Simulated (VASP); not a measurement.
# SiTe2 (R-3m) in VASP: a series of runs

The runs below take SiTe2 through single point, with PBE, LDA.

Everything below comes from runs of VASP 6.6.1. Logs are shortened: lines on timing, memory, paths and dates and some standing lists are left out, and cuts for length are marked.

### 1 The cell of the first run

Symmetry: R-3m, No. 166, trigonal system. Conventional cell: a = 3.775 Å, b = 3.775 Å, c = 20.638 Å, α = 90.00°, β = 90.00°, γ = 120.00°. Si (site symmetry -3m) has 6 Te at 2.71 Å within 3.6 Å. Within 3.6 Å of Te (site symmetry 3m) lie 3 Si at 2.71 Å.

### 2 Single point, PBE

INCAR

```
ALGO = Normal
EDIFF = 1E-6
ENCUT = 500
GGA = PE
GGA_COMPAT = F
ISIF = 2
ISMEAR = -1
LASPH = T
LCHARG = T
LELF = T
LREAL = F
LVHAR = T
LWAVE = F
NBANDS = 15
NELM = 120
PREC = Accurate
SIGMA = 0.02
```

KPOINTS

```
k-points
0
Gamma
  2 2 2
```

POSCAR

```
SiTe2
1.0
    1.8876949122      1.0898611658      6.8791868388
   -1.8876949122      1.0898611658      6.8791868388
    0.0000000000     -2.1797223313      6.8791868388
Si Te
1 2
Direct
    0.0000000000      0.0000000000      0.0000000000
    0.2551965242      0.2551965242      0.2551965242
    0.7448034758      0.7448034758      0.7448034758
```

Potentials or basis: VASP PAW PBE potentials, release 64 (Si, Te).

Started as:

```
$ cat potpaw_PBE.64/Si/POTCAR potpaw_PBE.64/Te/POTCAR > POTCAR
$ mpirun -np 1 vasp_std > vasp.out
```

OUTCAR:

```text
EDIFF = 1E-6
   ENCUT = 500
   GGA = PE
   ISIF = 2
   ISMEAR = -1
   LASPH = T
   LREAL = F
   NELM = 120
   PREC = Accurate

 ion  position               nearest neighbor table
   1  0.000  0.000  0.000-   3 2.71   2 2.71   3 2.71   3 2.71   2 2.71   2 2.71
   2  0.255  0.255  0.255-   1 2.71   1 2.71   1 2.71
   3  0.745  0.745  0.745-   1 2.71   1 2.71   1 2.71

  LATTYP: Found a trigonal (rhomboedric) cell.
 ALAT       =     7.2162594885
 COS(alpha) =     0.8631422729

  Lattice vectors:

 A1 = (   1.8876949122,   1.0898611658,   6.8791868388)
 A2 = (  -1.8876949122,   1.0898611658,   6.8791868388)
 A3 = (   0.0000000000,  -2.1797223313,   6.8791868388)

Analysis of symmetry for initial positions (statically):
=====================================================================
 Subroutine PRICEL returns:
 Original cell was already a primitive cell.

 Routine SETGRP: Setting up the symmetry group for a
 trigonal (rhombohedral) supercell.

 Subroutine GETGRP returns: Found 12 space group operations
 (whereof 12 operations were pure point group operations)
 out of a pool of 12 trial point group operations.

The static configuration has the point symmetry D_3d.

Analysis of symmetry for dynamics (positions and initial velocities):
=====================================================================
 Subroutine PRICEL returns:
 Original cell was already a primitive cell.

 Routine SETGRP: Setting up the symmetry group for a
 trigonal (rhombohedral) supercell.

 Subroutine GETGRP returns: Found 12 space group operations
 (whereof 12 operations were pure point group operations)
 out of a pool of 12 trial point group operations.

The dynamic configuration has the point symmetry D_3d.

 Subroutine INISYM returns: Found 12 space group operations
 (whereof 12 operations are pure point group operations),
 and found     1 'primitive' translations

----------------------------------------------------------------------------------------

                                     Primitive cell

  volume of cell :      84.9164

  direct lattice vectors                    reciprocal lattice vectors
     1.887694912  1.089861166  6.879186839     0.264873310  0.152924677  0.048455339
    -1.887694912  1.089861166  6.879186839    -0.264873310  0.152924677  0.048455339
     0.000000000 -2.179722331  6.879186839     0.000000000 -0.305849354  0.048455339

  length of vectors
     7.216259489  7.216259489  7.216259488     0.309663926  0.309663926  0.309663926

  position of ions in fractional coordinates (direct lattice)
     0.000000000  0.000000000  0.000000000
     0.255196524  0.255196524  0.255196524
     0.744803476  0.744803476  0.744803476

  ion indices of the primitive-cell ions
   primitive index   ion index
                 1           1
                 2           2
                 3           3

----------------------------------------------------------------------------------------

 KPOINTS: k-points

Automatic generation of k-mesh.
 Grid dimensions read from file:
 generate k-points for:    2    2    2

 Generating k-lattice:

  Cartesian coordinates                     Fractional coordinates (reciprocal lattice)
     0.132436655  0.076462338  0.024227670     0.500000000  0.000000000  0.000000000
    -0.132436655  0.076462338  0.024227670     0.000000000  0.500000000  0.000000000
     0.000000000 -0.152924677  0.024227670     0.000000000  0.000000000  0.500000000

  Length of vectors
     0.154831963  0.154831963  0.154831963

  Shift w.r.t. Gamma in fractional coordinates (k-lattice)
     0.000000000  0.000000000  0.000000000

 Subroutine IBZKPT returns following result:
 ===========================================

 Found      4 irreducible k-points:

 Following reciprocal coordinates:
            Coordinates               Weight
  0.000000  0.000000  0.000000      1.000000
  0.500000  0.000000  0.000000      3.000000
  0.500000  0.500000  0.000000      3.000000
  0.500000  0.500000  0.500000      1.000000
   k-points           NKPTS =      4   k-points in BZ     NKDIM =      4   number of bands    NBANDS=     15
   number of dos      NEDOS =    301   number of ions     NIONS =      3
   total plane-waves  NPLWV = 157464
   dimension x,y,z NGX =    54 NGY =   54 NGZ =   54
   dimension x,y,z NGXF=   108 NGYF=  108 NGZF=  108
   ions per type =               1   2
   NGX,Y,Z   is equivalent  to a cutoff of  12.44, 12.44, 12.44 a.u.
   NGXF,Y,Z  is equivalent  to a cutoff of  24.88, 24.88, 24.88 a.u.
 SYSTEM =  unknown system
   PREC   = accura    normal or accurate (medium, high low for compatibility)
   ISTART =      0    job   : 0-new  1-cont  2-samecut
   ICHARG =      2    charge: 1-file 2-atom 10-const
   ISPIN  =      1    spin polarized calculation?
   LNONCOLLINEAR =      F non collinear calculations
   LSORBIT =      F    spin-orbit coupling
   LASPH  =      T    aspherical Exc in radial PAW
   ENCUT  =  500.0 eV  36.75 Ry    6.06 a.u.  13.16 13.16 13.16*2*pi/ulx,y,z
   NELM   =    120;   NELMIN=  2; NELMDL= -5     # of ELM steps
   EDIFF  = 0.1E-05   stopping-criterion for ELM
   LREAL  =      F    real-space projection
   EDIFFG = 0.1E-04   stopping-criterion for IOM
   NSW    =      0    number of steps for IOM
   IBRION =     -1    ionic relax: 0-MD 1-quasi-New 2-CG
   NFREE  =      0    steps in history (QN), initial steepest desc. (CG)
   ISIF   =      2    stress and relaxation
   ISYM   =      2    0-nonsym 1-usesym 2-fastsym
   POTIM  = 0.5000    time-step for ionic-motion
   TEBEG  =    0.0;   TEEND  =   0.0 temperature during run
   PSTRESS=    0.0 pullay stress
   NELECT =      16.0000    total number of electrons
   NUPDOWN=      -1.0000    fix difference up-down
   EMIN   =  10.00;   EMAX   =-10.00  energy-range for DOS
   EFERMI =   0.00;   METHOD = LEGACY
   ISMEAR =    -1;   SIGMA  =   0.02  broadening in eV -4-tet -1-fermi 0-gaus
   EFERMI_NEDOS =   21; number of points for ismear=-14 and -15
   IALGO  =     38    algorithm
   IMIX   =      4    mixing-type and parameters
     AMIX     =   0.40;   BMIX     =  1.00
     AMIX_MAG =   1.60;   BMIX_MAG =  1.00
  volume/ion in A,a.u.               =      28.31       191.01
  Fermi-wavevector in a.u.,A,eV,Ry     =   0.938536  1.773576 11.984695  0.880850
  Thomas-Fermi vector in A             =   2.065758
   LORBIT       =      0    0 simple, 1 ext, 2 COOP (PROOUT), +10 PAW based schemes
   GGA     = PE    functional components
   LHFCALC =     F    Hartree Fock is set to
   AEXX    =    0.0000 exact exchange contribution
   IVDW    =     0    specifies the selected vdW correction
   LEPSILON=     F    determine dielectric tensor
   LRPA    =     F    only Hartree local field effects (RPA)
 non-spin polarized calculation
  energy-cutoff  :      500.00
  volume of cell :       84.92
 maximum number of plane-waves:      2164
 NGX is ok and might be reduce to    54
   NGX = 27   NGY = 27   NGZ = 27

 number of electron      16.0000000 magnetization

 Free energy of the ion-electron system (eV)
  ---------------------------------------------------
  ext. energy  EPLUGINS =         0.00000000
  ---------------------------------------------------
  free energy    TOTEN  =        -9.26054642 eV

  energy without entropy =       -9.25070704  energy(sigma->0) =       -9.25562673

 E-fermi :   5.8093     XC(G=0):  -9.2204

 val. band max:        5.5235088873   @ k =   0.5000   0.5000   0.0000
 cond. band min:       5.8234334783   @ k =   0.5000   0.0000   0.0000
 fundamental gap:      0.2999245910
 Fermi energy:         5.8092608700

 k-point     1 :       0.0000    0.0000    0.0000
  band No.  band energies     occupation
      1      -7.5294      2.00000
      2      -5.5514      2.00000
      3      -0.4823      2.00000
      4       5.1547      2.00000
      5       5.4604      2.00000
      6       5.4604      2.00000
      7       5.9149      0.01010
      8       5.9149      0.01010
      9       7.0625      0.00000
     10       9.2043      0.00000
     11       9.3287      0.00000
     12       9.3287      0.00000
     13      11.0833      0.00000
     14      12.5283      0.00000
     15      12.5283      0.00000

 k-point     2 :       0.5000    0.0000    0.0000
  band No.  band energies     occupation
      1      -5.1254      2.00000
      2      -4.9329      2.00000
      3      -1.7050      2.00000
      4       0.6206      2.00000
      5       2.9666      2.00000
      6       3.2537      2.00000
      7       3.9817      2.00000
      8       5.2939      2.00000
      9       5.8234      0.65980
     10       8.5515      0.00000
     11      10.3981      0.00000
     12      10.8564      0.00000
     13      11.5561      0.00000
     14      13.2509      0.00000
     15      14.4134      0.00000

 k-point     3 :       0.5000    0.5000    0.0000
  band No.  band energies     occupation
      1      -5.1804      2.00000
      2      -4.8416      2.00000
      3      -1.8006      2.00000
      4       0.4462      2.00000
      5       3.1176      2.00000
      6       3.1782      2.00000
      7       4.9772      2.00000
      8       5.3649      2.00000
      9       5.5235      2.00000
     10       9.1594      0.00000
     11       9.3315      0.00000
     12       9.6269      0.00000
     13      10.2402      0.00000
     14      13.2956      0.00000
     15      15.9128      0.00000

 k-point     4 :       0.5000    0.5000    0.5000
  band No.  band energies     occupation
      1      -7.4343      2.00000
      2      -5.8037      2.00000
      3       0.4194      2.00000
      4       3.2684      2.00000
      5       5.4015      2.00000
      6       5.4015      2.00000
      7       5.9933      0.00020
      8       5.9933      0.00020
      9       7.9295      0.00000
     10       9.0786      0.00000
     11       9.2987      0.00000
     12       9.2987      0.00000
     13      12.6385      0.00000
     14      12.6385      0.00000
     15      12.9183      0.00000

------------------------ aborting loop because EDIFF is reached ----------------------------------------

  FORCE on cell =-STRESS in cart. coord.  units (eV):
  Direction    XX          YY          ZZ          XY          YZ          ZX
  --------------------------------------------------------------------------------------
  -------------------------------------------------------------------------------------
  Total        3.8333206      3.8333206      3.0356207      0.0000000      0.0000000      0.0000000
  in kB       72.3259908     72.3259908     57.2752173      0.0000000      0.0000000      0.0000000
  external PRESSURE =      67.3090663 kB  Pullay stress =       0.0000000 kB

 VOLUME and BASIS-vectors are now :
 -----------------------------------------------------------------------------
  energy-cutoff  :      500.00
  volume of cell :       84.92
      direct lattice vectors                 reciprocal lattice vectors
     1.887694912  1.089861166  6.879186839     0.264873310  0.152924677  0.048455339
    -1.887694912  1.089861166  6.879186839    -0.264873310  0.152924677  0.048455339
     0.000000000 -2.179722331  6.879186839     0.000000000 -0.305849354  0.048455339

 POSITION                                       TOTAL-FORCE (eV/Angst)
 -----------------------------------------------------------------------------------
      0.00000      0.00000      0.00000         0.000000      0.000000     -0.000000
      0.00000      0.00000      5.26663         0.000000     -0.000000     -0.926165
      0.00000      0.00000     15.37093         0.000000      0.000000      0.926165
 -----------------------------------------------------------------------------------
    total drift:                                0.000000      0.000000     -0.000000

  FREE ENERGIE OF THE ION-ELECTRON SYSTEM (eV)
  ---------------------------------------------------
  free  energy   TOTEN  =        -9.2605464214 eV

  energy  without entropy=       -9.2507070403  energy(sigma->0) =       -9.25562673
```

Wall time 38 s (1 thread of Intel Xeon Platinum 8259CL at 2.50GHz (Skylake/Cascade Lake), shared host); peak memory 0.35 GiB.

Results:

| Item | Value |
| --- | --- |
| Free energy | -9.2605 eV |
| Pressure | 6.7 GPa |
| Largest force | 0.926 eV/Å |
| Band gap on the k mesh | zero (bands 8 and 9 overlap by 0.47 eV) |

Forces on the atoms (eV/Å):
```
Si   0.000  0.000  0.000
Te   0.000  0.000 -0.926
Te   0.000  0.000  0.926
```

Stress tensor (GPa, compression positive):
```
7.23 0.00 0.00
0.00 7.23 0.00
0.00 0.00 5.73
```

Caveat: the k points lie up to 0.97 Å⁻¹ apart, too coarse for converged energies, forces and pressures; semilocal functionals underestimate gaps, and a narrow one can read as zero; spin-orbit coupling is left out, which moves the levels of the heavy elements.

[end of part 1 of 2]

The gap in the log of VASP goes by the Fermi energy; the results here count the filled bands.